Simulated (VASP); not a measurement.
A convergence study with VASP on PtAl₂ (fluorite): one setting is varied, all else stays as given below, so the limit is that of these other settings.

```
Al2Pt
1.0
    0.00000     2.95500     2.95500
    2.95500     0.00000     2.95500
    2.95500     2.95500     0.00000
Al Pt
2 1
Cartesian
  1.47750   1.47750   1.47750
  4.43250   4.43250   4.43250
  0.00000   0.00000   0.00000
```

These are PBE GGA, VASP's PBE PAW potentials (set 64) (plane waves; VASP) values and carry that method's errors. The tightest run used: 550 eV cut-off, 18×18×18 Γ-centred mesh, tetrahedra with Blöchl corrections, potentials Al Pt.

```csv
setting,E (eV/atom),pressure (GPa),irreducible k-points
3×3×3 mesh,-5.4424,2.46,4
4×4×4 mesh,-5.4339,2.53,8
5×5×5 mesh,-5.4067,2.21,10
```

These are the cheaper rows. They are too coarse to extrapolate from: the energy rises from row to row, yet at the 18×18×18 mesh it lies below that of the last row shown.

Results at the 18×18×18 mesh:
```
quantity        tightest run  last row shown is off by
--------------  ------------  ------------------------
E (eV/atom)          -5.4160                    0.0093
pressure (GPa)          2.30                     -0.08
```

The compound is PtAl2 in the fluorite structure. The cell was not relaxed at this level.
